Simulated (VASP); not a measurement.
EuIr:

```
CELL_PARAMETERS angstrom
0.00000 2.77854 2.77854
2.77854 0.00000 2.77854
5.55708 5.55708 0.00000
ATOMIC_POSITIONS crystal
Eu 0.00000 0.00000 0.00000
Eu 0.00000 0.00000 0.50000
Ir 0.50000 0.50000 0.25000
Ir 0.50000 0.50000 0.75000
```

The cell was built by a generator and needn't be a form met in nature.

```yaml
Program: VASP 6.6.1
Task: relaxation of cell and atoms
Functional: PBE
Potentials_or_basis: VASP PAW PBE potentials, release 64 (Eu, Ir)
Cutoff: 600 eV
k_mesh: 6 × 6 × 3
Occupations: fermi-dirac, width 0.1 eV
Spin: collinear spin, typed start
Starting_moments: "[6.3, 6.3, -0.4, -0.4] μB"
```

At the start: pressure 11.4 GPa; volume 21.45 Å³/atom.

Task: How do energy, volume and symmetry change on relaxing?

Result: Over 5 steps the energy falls by 87.7 meV/atom and the volume is 24.23 Å³/atom (+13.0 %); space group Fm-3m (No. 225, to 0.05 Å); moment 11.97 μB per cell.

The path:
```
step  energy change (eV)  largest force (eV/Å)  pressure (GPa)  volume (Å³)
   1              0.0000                0.0000           11.37        85.80
   2              7.8905                0.0000           -2.03       106.14
   3             -0.2936                0.0000           -3.30       102.24
   4             -0.3492                0.0000           -0.63        97.84
   5             -0.3510                0.0000            0.00        96.92
```

Final structure:
```
Eu Ir
1.0
     0.00000    2.89368    2.89368
     2.89368    0.00000    2.89368
     5.78736    5.78736    0.00000
Eu Ir
2 2
Direct
  0.00000 0.00000 0.00000
  0.00000 0.00000 0.50000
  0.50000 0.50000 0.25000
  0.50000 0.50000 0.75000
```

Caveat: without U or exact exchange the f levels are misplaced, which can close gaps and shift moments and volumes.

The PBE cell relaxation behind this (4 atoms in its input) needed 77 min of wall time on one MPI rank of Intel Xeon Platinum 8488C (Sapphire Rapids). Launch command: `mpirun -np 1 vasp_std > vasp.out`. The host was shared with other jobs.
